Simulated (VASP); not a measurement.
Level of theory: PBEsol GGA, VASP's PBE PAW potentials (set 64) (plane waves; VASP 6.6.1). For the first row: Numerical set-up: 400 eV cut-off, 11×11×11 Γ-centred mesh, tetrahedra with Blöchl corrections, potentials Ge_d Se.

| system | energy (eV/atom) |
|---|---|
| GeSe2 (hypothetical cell, relaxed from the 3R-MoS2 structure, space group R3m) | -4.1923 |
| Ge (diamond) | -4.9367 |
| Se (trig) | -3.8532 |

The references are the elements' solids at the same level; no temperature or zero-point terms are added. Without a dispersion term in the relaxation, distances and binding between the weakly bound layers, chains or molecules are unreliable, and so is what depends on them.

Question: What is the formation energy per atom of GeSe2 in this hypothetical structure (not that of real GeSe2, which is built of GeSe4 tetrahedra)?

Answer: The references average (1×(-4.9367) + 2×(-3.8532))/3 = -4.2144 eV, so the formation energy is -4.1923 − (-4.2144) = 0.022 eV/atom.
